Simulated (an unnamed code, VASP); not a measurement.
**InS: VASP beside the unnamed code**

Wanted: the spread between two codes on one cell, functional and k mesh. The cell is taken from a series of runs on this material, whose earlier steps may have relaxed, scaled, displaced or heated it; both programs get it as it stands.

Program: the unnamed code. Level of theory: plane waves, with VASP 6.6.1 beside it; PBEsol. Results are calculated unless marked as measured.

**1. Set-up**

The cell holds 4 atoms: 2 In and 2 S. Cell: a = 3.883 Å, b = 3.883 Å, c = 33.700 Å, α = 90.0°, β = 90.0°, γ = 120.0°. Vacuum lies along c.

As a file:

```
In S
1.0
     3.88264    0.00000    0.00000
    -1.94132    3.36247    0.00000
     0.00000    0.00000   33.70000
In S
2 2
Direct
  0.33333 0.66667 0.36765
  0.33333 0.66667 0.28517
  0.66667 0.33333 0.40222
  0.66667 0.33333 0.25060
```

**2. VASP: zone-centre phonons, PBEsol, pair 1**

Second derivatives magnify differences that forces hide, and they need a tight electronic threshold.

Lines of VASP's logs that name or quote its potential files are left out.

Contents of INCAR:

```
SYSTEM = InS
PREC = Accurate
ENCUT = 500
EDIFF = 1E-08
NELM = 120
ISMEAR = 0
SIGMA = 0.01
LREAL = .FALSE.
ALGO = Normal
GGA = PS
NBANDS = 25
LORBIT = 11
LWAVE = .FALSE.
LCHARG = .FALSE.
ISIF = 2
IBRION = 8
LASPH = .TRUE.
GGA_COMPAT = .FALSE.
EFERMI = MIDGAP
NELMDL = -8
KPAR = 2
```

Contents of POSCAR:

```
InS
1.0
    3.8826431827      0.0000000000      0.0000000000
   -1.9413215914      3.3624676301      0.0000000000
    0.0000000000      0.0000000000     33.7000000000
In S
2 2
Direct
    0.3333333333      0.6666666667      0.3676496360
    0.3333333333      0.6666666667      0.2851693551
    0.6666666666      0.3333333334      0.4022238864
    0.6666666666      0.3333333334      0.2505951047
```

Contents of KPOINTS:

```
Automatic mesh
0
Gamma
9 9 1
0 0 0
```

PAW data sets: In_d and S (PBE family, release 64).

Run with:

```sh
$ mpirun -np 2 vasp_std
```

Numbers of over 12 decimals in the logs are rounded to 6 here.

The program printed:

```text
[banner, memory and clock lines left out]
running    2 mpi-ranks, on    1 nodes
 distrk:  each k-point on    1 cores,    2 groups
 distr:  one band on    1 cores,    1 groups

 POSCAR found type information on POSCAR InS
 POSCAR found :  2 types and       4 ions
|                                                                             |
|               ----> ADVICE to this user running VASP <----                  |
|                                                                             |
|     You enforced a specific xc type in the INCAR file but a different       |
|     [... a line on the potential file left out ...]
|     I HOPE YOU KNOW WHAT YOU ARE DOING!                                     |
|                                                                             |

 LDA part: xc-table for (Slater+PW92), standard interpolation
 POSCAR, INCAR and KPOINTS ok, starting setup
 FFT: planning ... GRIDC
 FFT: planning ... GRID_SOFT
 FFT: planning ... GRID
 WAVECAR not read
 entering main loop
       N       E                     dE             d eps       ncg     rms          rms(c)
DAV:   1     0.301119460489E+03    0.30112E+03   -0.14701E+04   672   0.113E+03
DAV:   2     0.200752184637E+02   -0.28104E+03   -0.27712E+03   723   0.288E+02
DAV:   3    -0.167051331951E+02   -0.36780E+02   -0.36582E+02   838   0.126E+02
DAV:   4    -0.175038996098E+02   -0.79877E+00   -0.79769E+00   767   0.248E+01
DAV:   5    -0.175336582059E+02   -0.29759E-01   -0.29757E-01   933   0.433E+00
DAV:   6    -0.175345405132E+02   -0.88231E-03   -0.88230E-03   927   0.628E-01
DAV:   7    -0.175345573757E+02   -0.16863E-04   -0.16862E-04   967   0.930E-02
DAV:   8    -0.175345580311E+02   -0.65536E-06   -0.65532E-06   944   0.174E-02    0.901E+00
DAV:   9    -0.168168459327E+02    0.71771E+00   -0.16849E+00   819   0.212E+01    0.590E+00
DAV:  10    -0.168012556473E+02    0.15590E-01   -0.72594E-01   880   0.640E+00    0.128E+00
DAV:  11    -0.167888270035E+02    0.12429E-01   -0.97628E-02   922   0.368E+00    0.119E+00
DAV:  12    -0.167892344548E+02   -0.40745E-03   -0.96785E-03   693   0.520E-01    0.383E-01
DAV:  13    -0.167890771234E+02    0.15733E-03   -0.16255E-03   933   0.437E-01    0.245E-01
DAV:  14    -0.167890831108E+02   -0.59873E-05   -0.62961E-04   845   0.209E-01    0.509E-02
[...]
DAV:  25    -0.167893089793E+02   -0.24001E-05   -0.59221E-08   552   0.713E-04    0.738E-04
DAV:  26    -0.167893093729E+02   -0.39366E-06   -0.40084E-09   557   0.377E-04    0.171E-04
DAV:  27    -0.167893099177E+02   -0.54475E-06   -0.66246E-09   512   0.309E-04    0.138E-04
DAV:  28    -0.167893103003E+02   -0.38260E-06   -0.59616E-09   511   0.443E-04    0.128E-04
DAV:  29    -0.167893103736E+02   -0.73329E-07   -0.17428E-10   536   0.136E-04    0.116E-04
DAV:  30    -0.167893104664E+02   -0.92825E-07   -0.50195E-10   477   0.117E-04    0.695E-05
DAV:  31    -0.167893104820E+02   -0.15564E-07    0.18016E-10   486   0.795E-05    0.464E-05
DAV:  32    -0.167893104853E+02   -0.33360E-08    0.31639E-10   424   0.407E-05
   1 F= -.16789310E+02 E0= -.16789310E+02  d E =0.000000E+00
 Linear response reoptimize wavefunctions to high precision
DAV:   1    -0.167893104876E+02   -0.22992E-08    0.33929E-10   409   0.265E-05
DAV:   2    -0.167893104876E+02    0.18190E-10    0.34316E-10   396   0.163E-05
 Linear response DOF=           4
 Linear response progress:
  Degree of freedom:   1/  4
       N       E                     dE             d eps       ncg     rms          rms(c)
RMM:   1    -0.230585655219E+00   -0.23059E+00   -0.76336E-02  2935   0.449E+00
RMM:   2    -0.232579809086E+00   -0.19942E-02   -0.18901E-02  3288   0.107E+00    0.116E-01
RMM:   3    -0.232681712464E+00   -0.10190E-03   -0.25352E-03  3733   0.348E-01    0.516E-02
RMM:   4    -0.232569653132E+00    0.11206E-03   -0.24415E-04  3788   0.121E-01    0.345E-02
RMM:   5    -0.232544834582E+00    0.24819E-04   -0.27505E-05  3839   0.456E-02    0.456E-03
RMM:   6    -0.232541420689E+00    0.34139E-05   -0.24058E-06  4040   0.196E-02    0.209E-03
RMM:   7    -0.232543898038E+00   -0.24773E-05    0.24142E-07  4045   0.711E-03    0.154E-03
RMM:   8    -0.232545115935E+00   -0.12179E-05    0.97761E-07  3979   0.334E-03    0.461E-04
RMM:   9    -0.232544611224E+00    0.50471E-06    0.12445E-06  4080   0.164E-03    0.444E-04
RMM:  10    -0.232544424102E+00    0.18712E-06    0.90358E-07  4124   0.867E-04    0.132E-04
RMM:  11    -0.232544513721E+00   -0.89620E-07   -0.68638E-08  4121   0.494E-04    0.131E-04
RMM:  12    -0.232544304206E+00    0.20952E-06    0.21824E-07  4062   0.286E-04    0.435E-05
RMM:  13    -0.232544350436E+00   -0.46230E-07    0.10752E-07  4236   0.178E-04    0.598E-05
RMM:  14    -0.232544352758E+00   -0.23220E-08    0.38759E-08  4339   0.113E-04    0.671E-05
 first order change of Fermi-energy   0.68893E-05
 force on displaced ion       1 direction 1 :  -5.574   0.000   0.000
 Linear response progress:
  Degree of freedom:   2/  4
       N       E                     dE             d eps       ncg     rms          rms(c)
RMM:   1    -0.252708237628E+00   -0.25271E+00   -0.69191E-02   833   0.473E+00
RMM:   2    -0.254967179289E+00   -0.22589E-02   -0.23381E-02   944   0.121E+00    0.174E-01
RMM:   3    -0.254846409005E+00    0.12077E-03   -0.32367E-03  1113   0.430E-01    0.693E-02
RMM:   4    -0.254609687533E+00    0.23672E-03   -0.34241E-04  1136   0.135E-01    0.485E-02
RMM:   5    -0.254445952617E+00    0.16373E-03   -0.54419E-05  1106   0.592E-02    0.214E-02
RMM:   6    -0.254407255455E+00    0.38697E-04   -0.24881E-05  1159   0.276E-02    0.693E-03
RMM:   7    -0.254434008859E+00   -0.26753E-04   -0.58423E-06  1101   0.107E-02    0.340E-03
RMM:   8    -0.254438277573E+00   -0.42687E-05    0.55228E-06  1162   0.524E-03    0.246E-03
RMM:   9    -0.254440235378E+00   -0.19578E-05    0.35643E-06  1191   0.216E-03    0.207E-03
RMM:  10    -0.254441909559E+00   -0.16742E-05    0.49392E-07  1123   0.100E-03    0.125E-03
RMM:  11    -0.254438343907E+00    0.35657E-05    0.87433E-07  1095   0.114E-03    0.280E-04
RMM:  12    -0.254438883512E+00   -0.53960E-06    0.64589E-07  1160   0.507E-04    0.218E-04
RMM:  13    -0.254438608271E+00    0.27524E-06   -0.89570E-08  1145   0.254E-04    0.231E-04
RMM:  14    -0.254438414666E+00    0.19360E-06    0.34368E-07  1021   0.329E-04    0.360E-04
RMM:  15    -0.254438381147E+00    0.33520E-07    0.27000E-07  1152   0.140E-04    0.255E-04
RMM:  16    -0.254438486419E+00   -0.10527E-06    0.16078E-07  1178   0.998E-05    0.186E-04
RMM:  17    -0.254438518705E+00   -0.32286E-07    0.37666E-08  1182   0.120E-04    0.114E-04
RMM:  18    -0.254438488344E+00    0.30360E-07    0.41863E-08  1102   0.674E-05    0.435E-05
RMM:  19    -0.254438451921E+00    0.36423E-07    0.18571E-08  1202   0.624E-05    0.117E-05
RMM:  20    -0.254438454910E+00   -0.29885E-08    0.26544E-08  1204   0.472E-05    0.222E-05
 first order change of Fermi-energy   0.58001E+00
 force on displaced ion       1 direction 3 :   0.000   0.000 -11.768
 Linear response progress:
  Degree of freedom:   3/  4
       N       E                     dE             d eps       ncg     rms          rms(c)
RMM:   1    -0.107085419506E+00   -0.10709E+00    0.25920E-03  4291   0.189E+00
RMM:   2    -0.101650361325E+00    0.54351E-02   -0.46850E-03  3334   0.660E-01    0.174E-01
RMM:   3    -0.102412499516E+00   -0.76214E-03   -0.14710E-03  3750   0.246E-01    0.604E-02
RMM:   4    -0.102665126682E+00   -0.25263E-03   -0.23759E-04  3708   0.957E-02    0.220E-02
RMM:   5    -0.102754371965E+00   -0.89245E-04   -0.24027E-05  3940   0.318E-02    0.986E-03
RMM:   6    -0.102749572760E+00    0.47992E-05   -0.20687E-06  3956   0.919E-03    0.425E-03
RMM:   7    -0.102752831088E+00   -0.32583E-05   -0.15934E-08  3889   0.353E-03    0.127E-03
RMM:   8    -0.102757659125E+00   -0.48280E-05   -0.26567E-07  4028   0.142E-03    0.472E-04
RMM:   9    -0.102757891905E+00   -0.23278E-06    0.24048E-06  4328   0.500E-04    0.285E-04
RMM:  10    -0.102757026943E+00    0.86496E-06   -0.20218E-07  3902   0.238E-04    0.629E-05
RMM:  11    -0.102757098465E+00   -0.71522E-07   -0.74912E-07  4190   0.104E-04    0.243E-05
RMM:  12    -0.102757073789E+00    0.24676E-07    0.45614E-08  4307   0.512E-05    0.546E-05
RMM:  13    -0.102757086000E+00   -0.12211E-07   -0.40925E-08  3928   0.388E-05    0.222E-05
RMM:  14    -0.102757091046E+00   -0.50459E-08    0.31665E-08  4068   0.301E-05    0.157E-05
 first order change of Fermi-energy  -0.27809E-05
 force on displaced ion       3 direction 1 :  -5.735  -0.001  -0.000
 Linear response progress:
  Degree of freedom:   4/  4
       N       E                     dE             d eps       ncg     rms          rms(c)
RMM:   1    -0.138243051763E+00   -0.13824E+00    0.26283E-02  1185   0.189E+00
RMM:   2    -0.135144750729E+00    0.30983E-02   -0.40954E-03   971   0.618E-01    0.197E-01
RMM:   3    -0.135257290308E+00   -0.11254E-03   -0.13413E-03  1129   0.263E-01    0.646E-02
RMM:   4    -0.135296097929E+00   -0.38808E-04   -0.19835E-04  1133   0.785E-02    0.347E-02
RMM:   5    -0.135296488984E+00   -0.39106E-06   -0.83370E-05  1158   0.444E-02    0.126E-02
RMM:   6    -0.135266100463E+00    0.30389E-04   -0.11786E-05  1146   0.157E-02    0.780E-03
RMM:   7    -0.135256738107E+00    0.93624E-05   -0.36069E-06  1130   0.456E-03    0.471E-03
RMM:   8    -0.135261098530E+00   -0.43604E-05    0.90272E-07  1038   0.241E-03    0.190E-03
RMM:   9    -0.135260946204E+00    0.15233E-06    0.16267E-07  1176   0.191E-03    0.750E-04
RMM:  10    -0.135259918552E+00    0.10277E-05   -0.13763E-06  1203   0.730E-04    0.734E-04
RMM:  11    -0.135259849768E+00    0.68784E-07   -0.23726E-06  1126   0.265E-04    0.636E-04
RMM:  12    -0.135259507058E+00    0.34271E-06    0.28393E-07  1000   0.251E-04    0.272E-04
RMM:  13    -0.135259731191E+00   -0.22413E-06   -0.67180E-07  1046   0.235E-04    0.292E-04
RMM:  14    -0.135259786585E+00   -0.55394E-07   -0.13416E-07  1152   0.150E-04    0.172E-04
RMM:  15    -0.135259776798E+00    0.97871E-08   -0.18066E-07  1207   0.223E-04    0.138E-04
RMM:  16    -0.135259936653E+00   -0.15985E-06    0.25967E-07  1038   0.108E-04    0.228E-04
RMM:  17    -0.135259970179E+00   -0.33526E-07   -0.38633E-08  1151   0.782E-05    0.158E-04
RMM:  18    -0.135259995471E+00   -0.25292E-07    0.71569E-10  1152   0.531E-05    0.126E-04
RMM:  19    -0.135260002573E+00   -0.71014E-08    0.41245E-08  1022   0.611E-05    0.298E-05
 first order change of Fermi-energy  -0.71138E+00
 force on displaced ion       3 direction 3 :   0.000   0.000  -6.974
 Linear response finished
```

Hardware: 2 MPI ranks of AMD EPYC 9R45 (Zen 5), shared host.

From OUTCAR (step 2):

```text
ion  position               nearest neighbor table
   1  0.333  0.667  0.368-   3 2.53   3 2.53   3 2.53   2 2.78
   2  0.333  0.667  0.285-   4 2.53   4 2.53   4 2.53   1 2.78
   3  0.667  0.333  0.402-   1 2.53   1 2.53   1 2.53
   4  0.667  0.333  0.251-   2 2.53   2 2.53   2 2.53

  LATTYP: Found a hexagonal cell.
 ALAT       =     3.8826431827
 C/A-ratio  =     8.6796541465

 Subroutine GETGRP returns: Found 12 space group operations
 (whereof  6 operations were pure point group operations)

The static configuration has the point symmetry C_3v.
 The point group associated with its full space group is D_3h.

 Found     12 irreducible k-points:

   k-points           NKPTS =     12   k-points in BZ     NKDIM =     12   number of bands    NBANDS=     25

   dimension x,y,z NGX =    28 NGY =   28 NGZ =  250
   dimension x,y,z NGXF=    56 NGYF=   56 NGZF=  500

   ENCUT  =  500.0 eV  36.75 Ry    6.06 a.u.   7.08  7.08 61.44*2*pi/ulx,y,z

   NELECT =      38.0000    total number of electrons

 k-points in reciprocal lattice and weights: Automatic mesh
   0.00000000  0.00000000  0.00000000       0.012
   0.11111111 -0.00000000  0.00000000       0.074
   0.22222222  0.00000000  0.00000000       0.074
   0.33333333  0.00000000  0.00000000       0.074
   0.44444444  0.00000000  0.00000000       0.074
   0.11111111  0.11111111  0.00000000       0.074
   0.22222222  0.11111111  0.00000000       0.148
   0.33333333  0.11111111  0.00000000       0.148
   0.44444444  0.11111111  0.00000000       0.074
   0.22222222  0.22222222  0.00000000       0.074
   0.33333333  0.22222222  0.00000000       0.148
   0.33333333  0.33333333  0.00000000       0.025

 average (electrostatic) potential at core
       1-104.0223       2-104.0223       3 -94.5158       4 -94.5158

  Total       -0.6702195     -0.6702195     -0.0252568      0.0000000      0.0000000      0.0000000
  in kB       -2.4406875     -2.4406875     -0.0919758      0.0000000      0.0000000      0.0000000
  external PRESSURE =      -1.6577836 kB  Pullay stress =       0.0000000 kB

  energy-cutoff  :      500.00
  volume of cell :      439.96
      direct lattice vectors                 reciprocal lattice vectors
     3.882643183  0.000000000  0.000000000     0.257556503  0.148700316  0.000000000
    -1.941321591  3.362467630  0.000000000     0.000000000  0.297400633  0.000000000
     0.000000000  0.000000000 33.700000000     0.000000000  0.000000000  0.029673591

 POSITION                                       TOTAL-FORCE (eV/Angst)
 -----------------------------------------------------------------------------------
     -0.00000      2.24165     12.38979        -0.000000     -0.000000     -0.009230
     -0.00000      2.24165      9.61021        -0.000000     -0.000000      0.009230
      1.94132      1.12082     13.55494         0.000000      0.000000      0.007537
      1.94132      1.12082      8.44506         0.000000      0.000000     -0.007537
 -----------------------------------------------------------------------------------
    total drift:                                0.000001     -0.000000     -0.000172

 Eigenvectors and eigenvalues of the dynamical matrix
 ----------------------------------------------------

   1 f  =    8.509169 THz    53.464683 2PiTHz  283.835311 cm-1    35.191078 meV
             X         Y         Z           dx          dy          dz
     -0.000000  2.241645 12.389793    -0.000000   -0.000000    0.412377
     -0.000000  2.241645  9.610207    -0.000000   -0.000000   -0.412377
      1.941322  1.120823 13.554945     0.000000    0.000000   -0.574408
      1.941322  1.120823  8.445055    -0.000000    0.000000    0.574408

   2 f  =    8.236557 THz    51.751815 2PiTHz  274.741973 cm-1    34.063648 meV
             X         Y         Z           dx          dy          dz
     -0.000000  2.241645 12.389793    -0.000000    0.000000    0.330318
     -0.000000  2.241645  9.610207    -0.000000    0.000000    0.330318
      1.941322  1.120823 13.554945     0.000000   -0.000000   -0.625212
      1.941322  1.120823  8.445055     0.000000   -0.000000   -0.625212

   3 f  =    7.430795 THz    46.689063 2PiTHz  247.864648 cm-1    30.731286 meV
             X         Y         Z           dx          dy          dz
     -0.000000  2.241645 12.389793     0.124491   -0.306238    0.000000
     -0.000000  2.241645  9.610207     0.124491   -0.306238   -0.000000
      1.941322  1.120823 13.554945    -0.235397    0.579058    0.000000
      1.941322  1.120823  8.445055    -0.235397    0.579058   -0.000000

   4 f  =    7.430795 THz    46.689063 2PiTHz  247.864648 cm-1    30.731286 meV
             X         Y         Z           dx          dy          dz
     -0.000000  2.241645 12.389793    -0.306238   -0.124491   -0.000000
     -0.000000  2.241645  9.610207    -0.306238   -0.124491   -0.000000
      1.941322  1.120823 13.554945     0.579058    0.235397    0.000000
      1.941322  1.120823  8.445055     0.579058    0.235397   -0.000000

   5 f  =    7.365946 THz    46.281603 2PiTHz  245.701505 cm-1    30.463090 meV
             X         Y         Z           dx          dy          dz
     -0.000000  2.241645 12.389793    -0.116015    0.285394    0.000000
     -0.000000  2.241645  9.610207     0.116015   -0.285394   -0.000000
      1.941322  1.120823 13.554945     0.239684   -0.589612    0.000000
      1.941322  1.120823  8.445055    -0.239684    0.589612   -0.000000

   6 f  =    7.365946 THz    46.281603 2PiTHz  245.701505 cm-1    30.463090 meV
             X         Y         Z           dx          dy          dz
     -0.000000  2.241645 12.389793    -0.285394   -0.116015    0.000000
     -0.000000  2.241645  9.610207     0.285394    0.116015    0.000000
      1.941322  1.120823 13.554945     0.589612    0.239684    0.000000
      1.941322  1.120823  8.445055    -0.589612   -0.239684    0.000000

   7 f  =    4.020325 THz    25.260448 2PiTHz  134.103612 cm-1    16.626721 meV
             X         Y         Z           dx          dy          dz
     -0.000000  2.241645 12.389793     0.000000   -0.000000   -0.574408
     -0.000000  2.241645  9.610207     0.000000   -0.000000    0.574408
      1.941322  1.120823 13.554945    -0.000000    0.000000   -0.412377
      1.941322  1.120823  8.445055    -0.000000    0.000000    0.412377

   8 f  =    1.296831 THz     8.148229 2PiTHz   43.257621 cm-1     5.363259 meV
             X         Y         Z           dx          dy          dz
     -0.000000  2.241645 12.389793     0.239657   -0.589623    0.000000
     -0.000000  2.241645  9.610207    -0.239657    0.589623    0.000000
      1.941322  1.120823 13.554945     0.116002   -0.285399    0.000000
      1.941322  1.120823  8.445055    -0.116002    0.285399    0.000000

   9 f  =    1.296831 THz     8.148229 2PiTHz   43.257621 cm-1     5.363259 meV
             X         Y         Z           dx          dy          dz
     -0.000000  2.241645 12.389793     0.589623    0.239657    0.000000
     -0.000000  2.241645  9.610207    -0.589623   -0.239657    0.000000
      1.941322  1.120823 13.554945     0.285399    0.116002    0.000000
      1.941322  1.120823  8.445055    -0.285399   -0.116002    0.000000

  10 f/i=    0.000847 THz     0.005322 2PiTHz    0.028256 cm-1     0.003503 meV
             X         Y         Z           dx          dy          dz
     -0.000000  2.241645 12.389793    -0.000000    0.000000    0.625212
     -0.000000  2.241645  9.610207    -0.000000    0.000000    0.625212
      1.941322  1.120823 13.554945    -0.000000    0.000000    0.330318
      1.941322  1.120823  8.445055    -0.000000    0.000000    0.330318

  11 f/i=    0.002285 THz     0.014356 2PiTHz    0.076212 cm-1     0.009449 meV
             X         Y         Z           dx          dy          dz
     -0.000000  2.241645 12.389793    -0.131591   -0.611068   -0.000000
     -0.000000  2.241645  9.610207    -0.131591   -0.611068   -0.000000
      1.941322  1.120823 13.554945    -0.069593   -0.323166   -0.000000
      1.941322  1.120823  8.445055    -0.069593   -0.323166   -0.000000

  12 f/i=    0.002285 THz     0.014356 2PiTHz    0.076212 cm-1     0.009449 meV
             X         Y         Z           dx          dy          dz
     -0.000000  2.241645 12.389793     0.611068   -0.131591    0.000000
     -0.000000  2.241645  9.610207     0.611068   -0.131591    0.000000
      1.941322  1.120823 13.554945     0.323166   -0.069593    0.000000
      1.941322  1.120823  8.445055     0.323166   -0.069593    0.000000

 ELASTIC MODULI CONTR FROM IONIC RELAXATION (kBar)
 Direction    XX          YY          ZZ          XY          YZ          ZX
 --------------------------------------------------------------------------------
 XX         -90.0896    -39.8892    -65.4855      0.0000      0.0000      0.0000
 YY         -39.8892    -90.0896    -65.4855      0.0000     -0.0000     -0.0000
 ZZ         -65.4855    -65.4855   -225.2666      0.0000     -0.0000     -0.0000
 XY           0.0000      0.0000      0.0000    -25.1002      0.0000      0.0000
 YZ          -0.0000     -0.0000     -0.0000      0.0000    -77.6963      0.0000
 ZX          -0.0000     -0.0000     -0.0000      0.0000      0.0000    -91.3930
 --------------------------------------------------------------------------------
```

(Part 1 of 2 ends here.)

[Lines on the potential files, build, host, timing and source positions are cut from VASP's logs without a mark.]

[Logs are printed without paths, hosts, clocks, repeated set-up lines and the standing remarks that a program may print on its own settings, such as how far it seeks lower states.]

[Hosts, paths, dates, database ids (printed as entryN), source tags and the programs' standing remarks are cut or masked in the printed files.]

[VASP runs that did not converge can be left out without a line of their own.]
